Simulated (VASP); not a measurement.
Given:

```xyz
20
Lattice="3.4219 0.0000 0.0000 0.0000 4.8393 0.0000 0.0000 0.0000 32.2008" Properties=species:S:1:pos:R:3 pbc="T T T"
Ca     0.0000     0.0000     8.4915
Ca     1.7109     2.4196    10.0156
Ca     0.0000     0.0000    11.8371
Ca     1.7109     2.4196    13.5103
Ca     0.0000     0.0000    15.2523
Ca     1.7109     2.4196    16.9485
Ca     0.0000     0.0000    18.6905
Ca     1.7109     2.4196    20.3637
Ca     0.0000     0.0000    22.1852
Ca     1.7109     2.4196    23.7093
O      1.7109     0.0000     9.9996
O      0.0000     2.4196     8.5197
O      1.7109     0.0000    13.5003
O      0.0000     2.4196    11.8512
O      1.7109     0.0000    16.9423
O      0.0000     2.4196    15.2585
O      1.7109     0.0000    20.3496
O      0.0000     2.4196    18.7004
O      1.7109     0.0000    23.6811
O      0.0000     2.4196    22.2011
```

The numbers are results of PBE GGA, VASP's PBE PAW potentials (set 64) (plane waves; VASP), not measurements. Numerical set-up: PREC = Normal, LREAL = Auto, 450 eV cut-off, 6×4×1 Γ-centred mesh, Gaussian smearing of 0.050 eV, potentials Ca_sv O.

Predict the energy per atom (σ→0), band gap (on the k-mesh) with the smallest direct gap where there is one.

```json
{
  "band gap (on the k-mesh)": "2.23 eV",
  "smallest direct gap (on the k-mesh)": "2.23 eV",
  "energy per atom (σ→0)": "-6.254 eV/atom"
}
```

Total energies compare only between runs with the same potentials, cut-off and functional.

The cell is a thin slab with vacuum, built from CaO (rock salt): (110) face.
